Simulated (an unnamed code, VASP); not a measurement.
# InSe (InSe monolayer) in two plane-wave programs, part 2 of 2

Wanted: the spread between two codes on one cell, functional and k mesh.

VASP 6.6.1 and the unnamed code.

So far: Set-up; VASP: band structure, PBE with D3(BJ), spin-orbit coupling.

## Step 3: unnamed code: band structure, PBE with D3(BJ), spin-orbit coupling

Level of this step: the unnamed code beside VASP: Kohn-Sham DFT, plane waves, PBE with D3(BJ), spin-orbit coupling (unnamed code).

The unnamed code runs on its fully relativistic PAW (standard-fr) files.

The same cell, functional, mesh and smearing now go to the unnamed code, which takes its cutoff from its data sets.

Contents of input.yaml:

```yaml
crystal:
  lattice:
    - [4.037720448, 0.0, 0.0]
    - [-2.018860224, 3.4967684814, 0.0]
    - [0.0, 0.0, 22.0]
  atoms:
    - { symbol: In, position: [0.3333333333, 0.6666666667, 0.4366860628] }
    - { symbol: In, position: [0.3333333333, 0.6666666667, 0.5633139372] }
    - { symbol: Se, position: [0.6666666667, 0.3333333333, 0.3773759262] }
    - { symbol: Se, position: [0.6666666667, 0.3333333333, 0.6226240738] }
hamiltonian:
  xc: pbe
  pseudopotentials: { kind: paw_fr }
  dispersion: d3bj
magnetization:
  noncollinear: true
  spin_orbit: true
kpoints:
  mp_grid: { grid: [9, 9, 1] }
  band_path:
    path:
      - [0.0, 0.0, 0.0]
      - [0.03846, 0.0, 0.0]
      - [0.07692, 0.0, 0.0]
      - [0.15385, 0.0, 0.0]
      - [0.19231, 0.0, 0.0]
      - [0.26923, 0.0, 0.0]
      - [0.30769, 0.0, 0.0]
      - [0.34615, 0.0, 0.0]
      - [0.42308, 0.0, 0.0]
      - [0.46154, 0.0, 0.0]
      - [0.5, 0.0, 0.0]
      - [0.48718, 0.02564, 0.0]
      - [0.47436, 0.05128, 0.0]
      - [0.44872, 0.10256, 0.0]
      - [0.4359, 0.12821, 0.0]
      - [0.41026, 0.17949, 0.0]
      - [0.39744, 0.20513, 0.0]
      - [0.37179, 0.25641, 0.0]
      - [0.35897, 0.28205, 0.0]
      - [0.34615, 0.30769, 0.0]
      - [0.33333, 0.33333, 0.0]
      - [0.30769, 0.30769, 0.0]
      - [0.25641, 0.25641, 0.0]
      - [0.23077, 0.23077, 0.0]
      - [0.20513, 0.20513, 0.0]
      - [0.15385, 0.15385, 0.0]
      - [0.12821, 0.12821, 0.0]
      - [0.07692, 0.07692, 0.0]
      - [0.05128, 0.05128, 0.0]
      - [0.0, 0.0, 0.0]
    npoints: 1
scf:
  occupations: { method: gaussian, width: 0.03 }
  n_extra_bands: 16
efield:
  axis: 3
  dipole_correction: true
  ramp_width: 0.04
output:
  forces: true
  eigenvalues: true
  write_density: true
  write_potential: true
  elf: true
  volumetric_format: npy
```

The run is started by

```sh
> dft run input.yaml --threads 4 --pin off --max-ram 9216MiB --backend cpu --events-out ev --progress --plain --runs-dir out
```

Numbers of over 12 decimals in the logs are rounded to 6 here.

The log of the run:

```text
scf.n_extra_bands = 16 over 58 filled bands (N_el = 58.0): the run solves 74 bands
Engine: dft, x86_64-unknown-linux-gnu
Pseudopotentials: kind: paw_fr
Pseudopotential: In, paw_fr, valence charge 13, recommended cutoff 420 eV (normal), In.paw#standard-fr
Pseudopotential: Se, paw_fr, valence charge 16, recommended cutoff 420 eV (normal), Se.paw#standard-fr
Functional definition: PBE
  parameter kappa = 0.804
  parameter beta = 0.066725
  exchange = pbe_x(kappa = kappa, mu = beta*pi^2/3)
  correlation = pbe_c(beta = beta)
non-collinear run that drives no moment, with spin-orbit: no starting moment large enough to seed its density (crystal.atoms[].spin), no starting occupations that ask for one, no magnetisation constraint and no magnetic field, so the semilocal B_xc is pinned to zero
Crystal: 4 atoms, lattice volume = 310.617 Å³
Basis set: ecut = 420 eV, 6073 PW (Γ), exchange–correlation on 54×54×300 points (8 copies of the dense FFT grid, shifted against one another)
Bands: 74, of which v1, the nominal top of the filled ones, is band 58 counted from 1 (57 counted from 0)
Symmetry: 6 space group operations + 6 with time reversal
k-points: 12 of 81 (time reversal used)
Projection manifold: j_resolved (fully-relativistic pseudo-atomic orbitals)
Non-local potential: In, projectors of the file, l = 0: 2, l = 1: 4, l = 2: 4, l = 3: 4
Non-local potential: Se, projectors of the file, l = 0: 2, l = 1: 4, l = 2: 6, l = 3: 2
PAW form: soft (Blöchl's): semilocal exchange-correlation on the pseudo side does not see the compensation charge
PAW one-centre angular grid: In, 590 points (default); XC on 64 Gauss nodes
PAW one-centre angular grid: Se, 590 points (default); XC on 96 Gauss nodes
Initial density: superposition of atomic densities (neutral atoms: chi_scale 0, normalization atom)
Initial wavefunctions: pseudopotential atomic-orbital guess
Functional: x = pbe(κ = 0.804, μ = 0.219515), c = pbe(β = 0.066725)
SCF iter   1: F=—  HF=-22141.458747 eV  |F-HF|=—  |Δ(HF+E_count)|=         —  Δρ=1.84e-2  dr2=2.03e0  dr2_m=0.00e0 (ungated)  ethr=3.10e-3  |M|=0.00e0 ∫|m|=0.00e0 μB  |m|>n=0.0e0 m-floor=0.0e0 τ_xc=0.0e0  β_m=0.30  p=0.000 e·Å  D=1.33e-13 V/Å  ΔV_dip=-0.00 eV  dr2_dipole=1.63e-6  V_vac-E_F(+/−)=5.71/5.71 eV  ⟨swp⟩=9.4  Hψ=4862  notcnv=0  defer=29
efield: sawtooth ramp at fractional position 0.9800 (placed from the atoms, in the widest stretch of the axis that holds none; the zero of the levels goes with the place), width 0.0400; the density the first Hamiltonian is built on has a dipole p = 0.000 e·Å; the dipole correction subtracts the counter field D = 1.33e-13 V/Å, which shifts the + side's vacuum level by -0.00 eV against the − side's; the planar-averaged density in the ramp window peaks in size at 1.1e-5 e/Å³
preconditioner: auto → Resta (q_TF=auto, 2.063 Å⁻¹)  ε∞=1.8  [insulator: Δε(μ)=1.690 eV  Ē_g=14.199 eV  σ=0.030 eV  W_gap=1.00  n_scr=56 (ndim 8)  ℏωp=13.0 eV  f_vac=0.600  D(μ)=0.00/eV (n_scr^D=0)  ε∞_Penn≈1.8  vacuum switching on, ρ_ref=1.5e-2 e/Å³]
spin=Noncollinear: Resta preconditioning applied to the charge; magnetization (m_x, m_y, m_z) channels mix plain (no charge-response kernel on spin).
SCF iter   2: F=—  HF=-22141.046979 eV  |F-HF|=—  |Δ(HF+E_count)|=   4.12e-1  Δρ=1.11e-2  dr2=4.34e-1  dr2_m=0.00e0 (ungated)  ethr=3.10e-3  |M|=0.00e0 ∫|m|=0.00e0 μB  |m|>n=0.0e0 m-floor=0.0e0 τ_xc=0.0e0  β_m=0.40  p=0.000 e·Å  D=2.39e-4 V/Å  ΔV_dip=-0.01 eV  dr2_dipole=5.05e-6  V_vac-E_F(+/−)=5.75/5.75 eV  ⟨swp⟩=2.1  Hψ=1105  notcnv=0  defer=134
SCF iter   3: F=—  HF=-22140.982879 eV  |F-HF|=—  |Δ(HF+E_count)|=   6.41e-2  Δρ=5.78e-3  dr2=8.31e-2  dr2_m=0.00e0 (ungated)  ethr=7.48e-4  |M|=0.00e0 ∫|m|=0.00e0 μB  |m|>n=0.0e0 m-floor=0.0e0 τ_xc=0.0e0  β_m=0.50  p=-0.001 e·Å  D=-6.15e-4 V/Å  ΔV_dip=0.01 eV  dr2_dipole=3.37e-5  V_vac-E_F(+/−)=5.37/5.35 eV  ⟨swp⟩=2.1  Hψ=1016  notcnv=0  defer=134
SCF iter   4: F=—  HF=-22140.983602 eV  |F-HF|=—  |Δ(HF+E_count)|=   7.22e-4  Δρ=1.65e-3  dr2=6.36e-3  dr2_m=0.00e0 (ungated)  ethr=1.43e-4  |M|=0.00e0 ∫|m|=0.00e0 μB  |m|>n=0.0e0 m-floor=0.0e0 τ_xc=0.0e0  β_m=0.60  p=0.003 e·Å  D=2.01e-3 V/Å  ΔV_dip=-0.04 eV  dr2_dipole=3.66e-4  V_vac-E_F(+/−)=5.19/5.24 eV  ⟨swp⟩=2.2  Hψ=1040  notcnv=0  defer=134
SCF iter   5: F=—  HF=-22140.986595 eV  |F-HF|=—  |Δ(HF+E_count)|=   2.99e-3  Δρ=6.53e-4  dr2=1.25e-2  dr2_m=0.00e0 (ungated)  ethr=1.10e-5  |M|=0.00e0 ∫|m|=0.00e0 μB  |m|>n=0.0e0 m-floor=0.0e0 τ_xc=0.0e0  β_m=0.60  p=-0.013 e·Å  D=-7.73e-3 V/Å  ΔV_dip=0.17 eV  dr2_dipole=5.38e-3  V_vac-E_F(+/−)=5.27/5.10 eV  ⟨swp⟩=2.2  Hψ=1274  notcnv=0  defer=134
SCF iter   6: F=—  HF=-22140.985001 eV  |F-HF|=—  |Δ(HF+E_count)|=   1.59e-3  Δρ=2.31e-4  dr2=5.06e-4  dr2_m=0.00e0 (ungated)  ethr=1.10e-5  |M|=0.00e0 ∫|m|=0.00e0 μB  |m|>n=0.0e0 m-floor=0.0e0 τ_xc=0.0e0  β_m=0.59  p=0.002 e·Å  D=1.43e-3 V/Å  ΔV_dip=-0.03 eV  dr2_dipole=1.79e-4  V_vac-E_F(+/−)=5.16/5.20 eV  ⟨swp⟩=2.1  Hψ=945  notcnv=0  defer=134
SCF iter   7: F=—  HF=-22140.985027 eV  |F-HF|=—  |Δ(HF+E_count)|=   2.64e-5  Δρ=8.18e-5  dr2=1.98e-5  dr2_m=0.00e0 (ungated)  ethr=8.73e-7  |M|=0.00e0 ∫|m|=0.00e0 μB  |m|>n=0.0e0 m-floor=0.0e0 τ_xc=0.0e0  β_m=0.72  p=0.000 e·Å  D=9.61e-5 V/Å  ΔV_dip=-0.00 eV  dr2_dipole=7.59e-7  V_vac-E_F(+/−)=5.18/5.18 eV  ⟨swp⟩=1.8  Hψ=890  notcnv=0  defer=134
SCF iter   8: F=—  HF=-22140.985066 eV  |F-HF|=—  |Δ(HF+E_count)|=   3.82e-5  Δρ=1.88e-5  dr2=8.97e-7  dr2_m=0.00e0 (ungated)  ethr=3.42e-8  |M|=0.00e0 ∫|m|=0.00e0 μB  |m|>n=0.0e0 m-floor=0.0e0 τ_xc=0.0e0  β_m=0.75  p=-0.000 e·Å  D=-4.44e-6 V/Å  ΔV_dip=0.00 eV  dr2_dipole=4.03e-9  V_vac-E_F(+/−)=5.18/5.18 eV  ⟨swp⟩=2.0  Hψ=1333  notcnv=0  defer=134
SCF iter   9: F=-22140.985067 eV  HF=-22140.985067 eV  |F-HF|=2.54e-8  |Δ(HF+E_count)|=   1.00e-6  Δρ=3.66e-6  dr2=4.53e-8  dr2_m=0.00e0 (ungated)  ethr=1.72e-10  |M|=0.00e0 ∫|m|=0.00e0 μB  |m|>n=0.0e0 m-floor=0.0e0 τ_xc=0.0e0  p=0.000 e·Å  D=3.77e-6 V/Å  ΔV_dip=-0.00 eV  dr2_dipole=3.13e-10  V_vac-E_F(+/−)=5.18/5.18 eV  ⟨swp⟩=18.9  Hψ=8099  notcnv=0
SCF 1 converged in 9 iterations: F = -22140.985067 eV  dr2 = 4.53e-8
  greatest PAW one-centre occupation: 0.999 electrons in one spin orbital (limit 2), on the Se atom at site 2 (counted from 0), in its partial waves of l = 2
NSCF: frozen V_eff on 30 k-points
efield: sawtooth ramp at fractional position 0.9800 (kept from the solve that this one continues, or follows in the run), width 0.0400; the density the first Hamiltonian is built on has a dipole p = 0.000 e·Å; the dipole correction subtracts the counter field D = 3.77e-6 V/Å, which shifts the + side's vacuum level by -0.00 eV against the − side's; the planar-averaged density in the ramp window peaks in size at 1.1e-5 e/Å³
SCF converged after 9 iterations
Magnetization: |M| = 0.0000 μB,  M = (+0.0000, +0.0000, +0.0000) μB
Absolute magnetization: 0.0000 μB (∫|m|)
  site 0: m = (+0.0000, +0.0000, +0.0000) μB, |m| = 0.0000 μB  (R = 1.10 Å)
  site 1: m = (+0.0000, +0.0000, +0.0000) μB, |m| = 0.0000 μB  (R = 1.10 Å)
  site 2: m = (+0.0000, +0.0000, +0.0000) μB, |m| = 0.0000 μB  (R = 1.10 Å)
  site 3: m = (+0.0000, +0.0000, +0.0000) μB, |m| = 0.0000 μB  (R = 1.10 Å)
Free energy (F): -22140.985067 eV
Harris-Foulkes:  -22140.985067 eV  (|F-HF|=2.54e-8)
Internal energy: -22140.985067 eV  (E = F + TS)
E sigma→0 (E₀):  -22140.985067 eV
Fermi energy:    -0.476707 eV
Dipole field:    D = 0.000023 V/Å  (p = 0.000039 e·Å, saw-weighted, corrected)
Work function:   Φ+ = 5.1813 eV   Φ− = 5.1818 eV
Levels:          The Fermi level and band energies are counted from a zero that moves with the ramp; work functions are not
--- Per-component energies (eV) ---
  E_band       = -1361.107269
  E_kinetic    = 721.618677
  E_local      = -40855.134605  (includes V_loc(G=0)·N_el)
  E_nonlocal   = -456.445915
  E_hartree    = 19896.255700
  E_xc         = -638.178780
  E_vxc        = -393.600274  (∫ρ·V_xc dr)
  E_paw        = -12137.910929  (= ΣΔE_a)
  E_vpaw       = -170.047915  (= ΣTr[D̂ρ^β])
  E_aug_tail   = -0.001150  (compensation charges beyond the density's cutoff)
  E_efield     = 0.000000  (sawtooth field / dipole correction)
  E_vefield    = 0.000000  (∫n·V_field dr)
  E_ewald      = 11329.693840
  E_disp       = -0.881905  (pairwise vdW)
  E_smearing   = -0.000000  (= −TS)
  E_closure    = 0.000000  (closes the sum)
  Σ components = -22140.985067   (vs F -22140.985067, Δ=0.00e0)
--- Forces (eV/Å), atoms counted from 1 ---
  atom   1  In    -0.00000000    -0.00000000    -0.13834955
  atom   2  In     0.00000000    -0.00000000     0.13834879
  atom   3  Se     0.00000000     0.00000000     0.10204097
  atom   4  Se    -0.00000000     0.00000000    -0.10205011
  max |Σ_I F_I| component: 9.90e-6 eV/Å
--- Band table (eV; the first three rows and the last of 12) ---
  k-point 0: bands = [... 54 lower, -1.5149, -1.5149, -1.3053, -1.3053, 0.3239, 0.3239, 1.5306, 1.5306, ... 12 higher]
  k-point 1: bands = [... 54 lower, -1.7801, -1.7800, -1.2783, -1.2783, 0.8828, 0.8828, 2.1134, 2.1134, ... 12 higher]
  k-point 2: bands = [... 54 lower, -2.0954, -2.0954, -1.3275, -1.3275, 1.4206, 1.4206, 1.8083, 1.8083, ... 12 higher]
  k-point 11: bands = [... 54 lower, -2.5722, -2.5136, -2.4242, -2.3312, 1.2500, 1.2741, 1.7146, 1.8529, ... 12 higher]
```

Wall time 41 s (4 threads of AMD EPYC 7B13 (Zen 3), shared host); peak memory 2.1 GiB.

## Step 4: Side by side

Known differences besides the potentials themselves: spin-orbit coupling enters by fully relativistic files in the unnamed code and inside the spheres in VASP; the data sets hold 58 valence electrons in the unnamed code (fully relativistic PAW (standard-fr) files) and 18 in VASP; the cutoff is 420 eV in the unnamed code and 350 eV in VASP (PREC = Normal). Total energies have different zeros and are not compared.

Both answers:

```csv
quantity,unnamed code,VASP,difference
gap over the path points (eV),1.596,1.603,-0.007
```

Levels at points of the path, from each program's valence-band top (eV; 8 filled, then empty):

| k (reciprocal lattice) | unnamed code | VASP |
| --- | --- | --- |
| 0.000 0.000 0.000 | -0.60 -0.60 -0.32 -0.32 -0.24 -0.24 -0.03 -0.03 1.60 1.60 2.80 2.80 4.82 4.82 | -0.61 -0.61 -0.33 -0.33 -0.26 -0.26 -0.04 -0.04 1.60 1.60 2.81 2.81 4.84 4.84 |
| 0.038 0.000 0.000 | -0.62 -0.62 -0.38 -0.38 -0.30 -0.30 -0.03 -0.03 1.69 1.69 2.90 2.90 4.77 4.77 | -0.64 -0.64 -0.39 -0.39 -0.32 -0.32 -0.03 -0.03 1.70 1.70 2.90 2.90 4.79 4.79 |
| 0.077 0.000 0.000 | -0.78 -0.78 -0.49 -0.49 -0.41 -0.41 -0.01 -0.01 1.92 1.92 3.13 3.13 4.59 4.59 | -0.79 -0.79 -0.51 -0.51 -0.43 -0.43 -0.01 -0.01 1.93 1.93 3.14 3.14 4.61 4.61 |
| 0.154 0.000 0.000 | -1.31 -1.31 -0.71 -0.71 -0.62 -0.62 -0.01 -0.01 2.43 2.43 3.50 3.50 4.29 4.29 | -1.34 -1.34 -0.72 -0.72 -0.64 -0.64 -0.01 -0.01 2.44 2.44 3.51 3.51 4.30 4.30 |
| 0.192 0.000 0.000 | -1.54 -1.54 -0.83 -0.83 -0.73 -0.73 -0.03 -0.03 2.61 2.61 3.30 3.30 4.50 4.50 | -1.56 -1.56 -0.85 -0.85 -0.75 -0.75 -0.02 -0.02 2.62 2.62 3.30 3.30 4.51 4.51 |
| 0.269 0.000 0.000 | -1.73 -1.73 -1.08 -1.08 -0.96 -0.96 -0.14 -0.14 2.71 2.71 2.77 2.77 4.72 4.72 | -1.74 -1.74 -1.09 -1.09 -0.97 -0.97 -0.14 -0.14 2.73 2.73 2.77 2.77 4.73 4.73 |
| 0.308 0.000 0.000 | -1.73 -1.73 -1.19 -1.19 -1.06 -1.06 -0.26 -0.26 2.57 2.57 2.67 2.67 4.59 4.59 | -1.74 -1.74 -1.20 -1.20 -1.08 -1.08 -0.26 -0.26 2.57 2.57 2.68 2.68 4.60 4.60 |
| 0.346 0.000 0.000 | -1.70 -1.70 -1.28 -1.28 -1.15 -1.15 -0.42 -0.42 2.44 2.44 2.57 2.57 4.47 4.47 | -1.71 -1.71 -1.29 -1.29 -1.17 -1.17 -0.41 -0.41 2.43 2.43 2.59 2.59 4.47 4.47 |
| 0.423 0.000 0.000 | -1.63 -1.63 -1.40 -1.40 -1.28 -1.28 -0.76 -0.76 2.30 2.30 2.39 2.39 4.27 4.27 | -1.63 -1.63 -1.41 -1.41 -1.30 -1.30 -0.75 -0.75 2.30 2.30 2.41 2.41 4.28 4.28 |
| 0.462 0.000 0.000 | -1.62 -1.62 -1.42 -1.42 -1.32 -1.32 -0.88 -0.88 2.27 2.27 2.35 2.35 4.22 4.22 | -1.62 -1.62 -1.42 -1.42 -1.33 -1.33 -0.88 -0.88 2.27 2.27 2.36 2.36 4.22 4.22 |

At this near-relaxed geometry the largest component of a force difference is 141 meV/Å. Among the levels compared at these points, filled levels agree within 31 meV and empty ones within 32 meV.

## Step 5: Further runs

Further runs change the set-up of one program: the unnamed code's method, potentials or start, or VASP's data sets, cutoff or form of LDA. The table gives the unnamed code less VASP for each quantity, since a change that brings one quantity closer may part another.

```
                                        run  r.m.s. force difference (meV/Å)  gap over the path points (eV)
                                   as above                               71                        -0.0066
   unnamed's larger PAW set (cutoff 620 eV)                               71                        -0.0041
norm-conserving potentials (cutoff 1170 eV)                               65                         -0.013
```

Wall times of the further runs, in the table's order: the unnamed code 1.8 min and the unnamed code 2.5 min, on 4 threads of AMD EPYC 7B13 (Zen 3), shared host.

## Step 6: Summary of results

```
r.m.s. force difference (band structure, PBE with D3(BJ), spin-orbit coupling) : 71 meV/Å
```

The r.m.s. force difference is 71 meV/Å (band structure, PBE with D3(BJ), spin-orbit coupling), beyond the 12 meV/Å picked in this series as the mark of a large difference. Band structure, PBE with D3(BJ), spin-orbit coupling, the unnamed code's larger PAW set (cutoff 620 eV): the difference in gap over the path points goes from -0.0066 to -0.0041 eV. Band structure, PBE with D3(BJ), spin-orbit coupling, norm-conserving potentials (cutoff 1170 eV): the difference in gap over the path points goes from -0.0066 to -0.013 eV. 6 further runs of this series are not shown here. How closely two codes agree says nothing of how well the functional describes the real material.

[Lines on the potential files, build, host, timing and source positions are cut from VASP's logs without a mark.]

[Logs are printed without paths, hosts, clocks, repeated set-up lines and the standing remarks that a program may print on its own settings, such as how far it seeks lower states.]

[Hosts, paths, dates, database ids (printed as entryN), source tags and the programs' standing remarks are cut or masked in the printed files.]
